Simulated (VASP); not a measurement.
# AlIr (R-3m) in VASP: further runs

The runs below take AlIr through single point, relaxation of cell and atoms, with LDA.

Program: VASP 6.6.1. These are calculated values, not measurements. Logs are shortened: lines on timing, memory, paths and dates and some standing lists are left out, and cuts for length are marked.

**1. Starting point**

It takes space group R-3m (No. 166, trigonal). The conventional cell has a = 2.804 Å, b = 2.804 Å, c = 12.046 Å, α = 90.00°, β = 90.00°, γ = 120.00°. Around Al (site symmetry -3m) lie 6 Ir at 2.58 Å and 6 Al at 2.80 Å. Ir (site symmetry -3m) is surrounded by 6 Al at 2.58 Å and 6 Ir at 2.80 Å.

The cell was built by a generator and needn't be a form met in nature.

**2. Single point, LDA**

INCAR reads:

```
SYSTEM = AlIr
ALGO = Normal
EDIFF = 1E-6
ENCUT = 520
GGA = CA
ISIF = 2
ISMEAR = 0
LASPH = .True.
LCHARG = .False.
LREAL = .False.
LWAVE = .False.
NBANDS = 13
NELM = 100
PREC = Accurate
SIGMA = 0.1
```

KPOINTS reads:

```
k-points
0
Gamma
  12 12 12
  0 0 0
```

POSCAR reads:

```
AlIr
1.0
    3.6401900658      1.6572235513      1.6572235513
    1.6572235513      3.6401900658      1.6572235513
    1.6572235513      1.6572235513      3.6401900658
Al Ir
1 1
Direct
    0.0000000000      0.0000000000      0.0000000000
    0.5000000000      0.5000000000      0.5000000000
```

Potentials or basis: VASP PAW LDA potentials, release 64 (Al, Ir).

The run is started by

```sh
cat potpaw_LDA.64/Al/POTCAR potpaw_LDA.64/Ir/POTCAR > POTCAR
mpirun -np 1 vasp_std > vasp.out
```

OUTCAR:

```text
SYSTEM = AlIr
   EDIFF = 1E-6
   ENCUT = 520
   GGA = CA
   ISIF = 2
   ISMEAR = 0
   LASPH = .True.
   LREAL = .False.
   NELM = 100
   PREC = Accurate

 ion  position               nearest neighbor table
   1  0.000  0.000  0.000-   2 2.58   2 2.58   2 2.58   2 2.58   2 2.58   2 2.58
   2  0.500  0.500  0.500-   1 2.58   1 2.58   1 2.58   1 2.58   1 2.58   1 2.58

  LATTYP: Found a trigonal (rhomboedric) cell.
 ALAT       =     4.3294068316
 COS(alpha) =     0.7902152257

  Lattice vectors:

 A1 = (   3.6401900658,   1.6572235513,   1.6572235513)
 A2 = (   1.6572235513,   3.6401900658,   1.6572235513)
 A3 = (   1.6572235513,   1.6572235513,   3.6401900658)

Analysis of symmetry for initial positions (statically):
=====================================================================
 Subroutine PRICEL returns:
 Original cell was already a primitive cell.

 Routine SETGRP: Setting up the symmetry group for a
 trigonal (rhombohedral) supercell.

 Subroutine GETGRP returns: Found 12 space group operations
 (whereof 12 operations were pure point group operations)
 out of a pool of 12 trial point group operations.

The static configuration has the point symmetry D_3d.

Analysis of symmetry for dynamics (positions and initial velocities):
=====================================================================
 Subroutine PRICEL returns:
 Original cell was already a primitive cell.

 Routine SETGRP: Setting up the symmetry group for a
 trigonal (rhombohedral) supercell.

 Subroutine GETGRP returns: Found 12 space group operations
 (whereof 12 operations were pure point group operations)
 out of a pool of 12 trial point group operations.

The dynamic configuration has the point symmetry D_3d.

 Subroutine INISYM returns: Found 12 space group operations
 (whereof 12 operations are pure point group operations),
 and found     1 'primitive' translations

----------------------------------------------------------------------------------------

                                     Primitive cell

  volume of cell :      27.3467

  direct lattice vectors                    reciprocal lattice vectors
     3.640190066  1.657223551  1.657223551     0.384126285 -0.120168666 -0.120168666
     1.657223551  3.640190066  1.657223551    -0.120168666  0.384126285 -0.120168666
     1.657223551  1.657223551  3.640190066    -0.120168666 -0.120168666  0.384126285

  length of vectors
     4.329406832  4.329406832  4.329406832     0.420040497  0.420040497  0.420040497

  position of ions in fractional coordinates (direct lattice)
     0.000000000  0.000000000  0.000000000
[... 85 lines left out ...]
   ISYM   =      2    0-nonsym 1-usesym 2-fastsym
   POTIM  = 0.5000    time-step for ionic-motion
   TEBEG  =    0.0;   TEEND  =   0.0 temperature during run
   PSTRESS=    0.0 pullay stress
   NELECT =      12.0000    total number of electrons
   NUPDOWN=      -1.0000    fix difference up-down
   EMIN   =  10.00;   EMAX   =-10.00  energy-range for DOS
   EFERMI =   0.00;   METHOD = LEGACY
   ISMEAR =     0;   SIGMA  =   0.10  broadening in eV -4-tet -1-fermi 0-gaus
   EFERMI_NEDOS =   21; number of points for ismear=-14 and -15
   IALGO  =     38    algorithm
   IMIX   =      4    mixing-type and parameters
     AMIX     =   0.40;   BMIX     =  1.00
     AMIX_MAG =   1.60;   BMIX_MAG =  1.00
  volume/ion in A,a.u.               =      13.67        92.27
  Fermi-wavevector in a.u.,A,eV,Ry     =   1.244038  2.350890 21.056778  1.547630
  Thomas-Fermi vector in A             =   2.378322
   LORBIT       =      0    0 simple, 1 ext, 2 COOP (PROOUT), +10 PAW based schemes
   GGA     = CA    functional components
   LHFCALC =     F    Hartree Fock is set to
   AEXX    =    0.0000 exact exchange contribution
   IVDW    =     0    specifies the selected vdW correction
   LEPSILON=     F    determine dielectric tensor
   LRPA    =     F    only Hartree local field effects (RPA)
 non-spin polarized calculation
 Gauss-broadening in eV      SIGMA  =   0.10
  energy-cutoff  :      520.00
  volume of cell :       27.35
 maximum number of plane-waves:       753
   NGX = 17   NGY = 17   NGZ = 17

 number of electron      12.0000001 magnetization

 Free energy of the ion-electron system (eV)
  ---------------------------------------------------
  ext. energy  EPLUGINS =         0.00000000
  ---------------------------------------------------
  free energy    TOTEN  =       -15.78407433 eV

  energy without entropy =      -15.77999433  energy(sigma->0) =      -15.78203433

 E-fermi :   9.8477     XC(G=0): -12.6895

 val. band max:        9.8374484365   @ k =  -0.3333   0.3333   0.0833
 cond. band min:       9.8497812600   @ k =  -0.1667   0.5000   0.1667
 fundamental gap:      0.0123328235
 Fermi energy:         9.8477244692

 k-point     1 :       0.0000    0.0000    0.0000
  band No.  band energies     occupation
      1      -1.6551      2.00000
      2       3.6571      2.00000
      3       6.7722      2.00000
      4       6.7722      2.00000
      5       8.2685      2.00000
      6       8.8600      2.00000
      7       8.8600      2.00000
      8      14.5661      0.00000
      9      22.3816      0.00000
     10      22.3816      0.00000
     11      23.4896      0.00000
     12      24.4112      0.00000
     13      24.4112      0.00000
[... 354 lines left out ...]
  band No.  band energies     occupation
      1       3.5825      2.00000
      2       4.1780      2.00000
      3       5.5897      2.00000
      4       6.1816      2.00000
      5       7.0075      2.00000
      6      10.1778      0.00000
      7      12.1434      0.00000
      8      13.8315      0.00000
      9      16.4758      0.00000
     10      17.5713      0.00000
     11      18.7567      0.00000
     12      19.6047      0.00000
     13      24.2499      0.00000

 [... further k-points ...]
[... 5 lines left out ...]
  --------------------------------------------------------------------------------------
  -------------------------------------------------------------------------------------
  Total        0.1881327      0.1881327      0.1881327     -0.0112655     -0.0112655     -0.0112655
  in kB       11.0222330     11.0222330     11.0222330     -0.6600192     -0.6600192     -0.6600192
  external PRESSURE =      11.0222330 kB  Pullay stress =       0.0000000 kB

 VOLUME and BASIS-vectors are now :
 -----------------------------------------------------------------------------
  energy-cutoff  :      520.00
  volume of cell :       27.35
      direct lattice vectors                 reciprocal lattice vectors
     3.640190066  1.657223551  1.657223551     0.384126285 -0.120168666 -0.120168666
     1.657223551  3.640190066  1.657223551    -0.120168666  0.384126285 -0.120168666
     1.657223551  1.657223551  3.640190066    -0.120168666 -0.120168666  0.384126285

 POSITION                                       TOTAL-FORCE (eV/Angst)
 -----------------------------------------------------------------------------------
      0.00000      0.00000      0.00000         0.000000     -0.000000      0.000000
      3.47732      3.47732      3.47732        -0.000000      0.000000     -0.000000
 -----------------------------------------------------------------------------------
    total drift:                                0.000000      0.000000      0.000000

  FREE ENERGIE OF THE ION-ELECTRON SYSTEM (eV)
  ---------------------------------------------------
  free  energy   TOTEN  =       -15.7840743293 eV

  energy  without entropy=      -15.7799943318  energy(sigma->0) =      -15.78203433
```

OSZICAR:

```text
N       E                     dE             d eps       ncg     rms          rms(c)
DAV:   1     0.565016414459E+02    0.56502E+02   -0.51261E+03  4954   0.819E+02
DAV:   2    -0.143377438841E+02   -0.70839E+02   -0.61653E+02  5079   0.194E+02
DAV:   3    -0.166402056539E+02   -0.23025E+01   -0.22762E+01  6420   0.392E+01
DAV:   4    -0.166700142566E+02   -0.29809E-01   -0.29799E-01  5584   0.425E+00
DAV:   5    -0.166707737803E+02   -0.75952E-03   -0.75951E-03  6473   0.742E-01    0.145E+01
DAV:   6    -0.159502061552E+02    0.72057E+00   -0.47842E+00  6439   0.200E+01    0.353E+00
DAV:   7    -0.158202963590E+02    0.12991E+00   -0.51334E-01  5950   0.635E+00    0.271E+00
DAV:   8    -0.157857815033E+02    0.34515E-01   -0.30723E-02  6139   0.156E+00    0.418E-01
DAV:   9    -0.157842542195E+02    0.15273E-02   -0.36305E-03  6046   0.510E-01    0.123E-01
DAV:  10    -0.157840734807E+02    0.18074E-03   -0.17344E-04  6254   0.131E-01    0.375E-02
DAV:  11    -0.157840743293E+02   -0.84860E-06   -0.43516E-06  5934   0.147E-02
   1 F= -.15784074E+02 E0= -.15782034E+02  d E =-.408000E-02
```

stdout:

```text
POSCAR found type information on POSCAR AlIr
 POSCAR found :  2 types and       2 ions
 scaLAPACK will be used
 LDA part: xc-table for (Slater(with rela. corr.)+CA(PZ))
 , standard interpolation
 POSCAR, INCAR and KPOINTS ok, starting setup
 FFT: planning ... GRIDC
 FFT: planning ... GRID_SOFT
 FFT: planning ... GRID
 WAVECAR not read
 entering main loop
```

Wall time 31 s (1 thread of Intel Xeon 6975P-C (Granite Rapids), shared host); peak memory 0.21 GiB.

What came out:

* Free energy: -15.7841 eV
* Pressure: 1.1 GPa
* Band gap on the k mesh: none (metal or under the smearing width)

Stress tensor (GPa, compression positive):
```
 1.10 -0.07 -0.07
-0.07  1.10 -0.07
-0.07 -0.07  1.10
```

Levels at points of the mesh, in eV from the Fermi level:
| k point | band 2 | band 3 | band 4 | band 5 | band 6 | band 7 | band 8 | band 9 | band 10 | band 11 |
| --- | --- | --- | --- | --- | --- | --- | --- | --- | --- | --- |
| (0.00, 0.00, 0.00) | -6.19 | -3.08 | -3.08 | -1.58 | -0.99 | -0.99 | 4.72 | 12.53 | 12.53 | 13.64 |
| (0.50, 0.00, 0.00) | -6.06 | -4.05 | -3.82 | -2.07 | 0.98 | 2.87 | 2.91 | 6.97 | 7.93 | 10.71 |
| (0.50, 0.50, 0.00) | -5.92 | -3.59 | -3.18 | -1.75 | -0.18 | 0.98 | 3.45 | 6.12 | 6.97 | 10.97 |
| (0.50, 0.50, 0.50) | -8.85 | -3.77 | -3.08 | -3.08 | -0.82 | -0.82 | 8.37 | 12.28 | 12.28 | 14.32 |

**3. Relaxation of cell and atoms, LDA**

INCAR reads:

```
SYSTEM = AlIr
PREC = Accurate
ENCUT = 600
EDIFF = 1E-6
ISMEAR = 0
SIGMA = 0.1
LREAL = .FALSE.
LASPH = .TRUE.
NELM = 80
ALGO = Normal
ISIF = 3
LWAVE = .FALSE.
LCHARG = .FALSE.
IBRION = 2
NSW = 100
EDIFFG = -0.005
```

KPOINTS reads:

```
Automatic mesh
0
G
  12 12 12
  0 0 0
```

POSCAR reads:

```
AlIr
1.0
    3.6313528724      1.6407577132      1.6407577132
    1.6407577132      3.6313528724      1.6407577132
    1.6407577132      1.6407577132      3.6313528724
Al Ir
1 1
Direct
    0.0000000000      0.0000000000      0.0000000000
    0.5000000000      0.5000000000      0.5000000000
```

Potentials or basis: VASP PAW LDA potentials, release 64 (Al, Ir).

The run is started by

```sh
cat potpaw_LDA.64/Al/POTCAR potpaw_LDA.64/Ir/POTCAR > POTCAR
mpirun -np 1 vasp_std > vasp.out
```

It took 2.3 min on 1 thread of Intel Xeon 6975P-C (Granite Rapids), shared host; peak memory 0.24 GiB.

The run converged. Its results:

- Free energy: -15.7848 eV
- Relaxed volume: 13.74 Å³/atom
- Relaxed cell: a = 4.334 Å, b = 4.334 Å, c = 4.334 Å, α = 37.83°, β = 37.83°, γ = 37.83°
- Space group after relaxing (to 0.05 Å): R-3m (No. 166)
- Energy gained by relaxing: 0.9 meV/atom
- Ionic steps: 5
- Pressure after relaxing: 0.0 GPa
- Band gap on the k mesh: none (metal or under the smearing width)

Step by step:
| step | energy change (eV) | largest force (eV/Å) | pressure (GPa) | volume (Å³) |
| --- | --- | --- | --- | --- |
| 1 | 0.0000 | 0.0000 | 0.91 | 27.39 |
| 2 | -0.0002 | 0.0000 | -1.96 | 27.70 |
| 3 | -0.0016 | 0.0000 | -0.53 | 27.55 |
| 4 | -0.0016 | 0.0000 | 0.50 | 27.43 |
| 5 | -0.0018 | 0.0000 | 0.00 | 27.49 |

Final structure:
```yaml
crystal:
  lattice:
    - [3.64503, 1.65795, 1.65795]
    - [1.65795, 3.64503, 1.65795]
    - [1.65795, 1.65795, 3.64503]
  atoms:
    - { symbol: Al, position: [0.00000, 0.00000, 0.00000] }
    - { symbol: Ir, position: [0.50000, 0.50000, 0.50000] }
```

Levels at points of the mesh, in eV from the Fermi level:
| k point | band 4 | band 5 | band 6 | band 7 | band 8 | band 9 |
| --- | --- | --- | --- | --- | --- | --- |
| (0.00, 0.00, 0.00) | -3.06 | -1.56 | -0.99 | -0.99 | 4.71 | 12.47 |
| (0.50, 0.00, 0.00) | -3.82 | -2.07 | 0.96 | 2.84 | 2.91 | 6.97 |
| (0.50, 0.50, 0.00) | -3.16 | -1.74 | -0.18 | 0.96 | 3.42 | 6.08 |
| (0.50, 0.50, 0.50) | -3.07 | -3.07 | -0.82 | -0.82 | 8.38 | 12.24 |
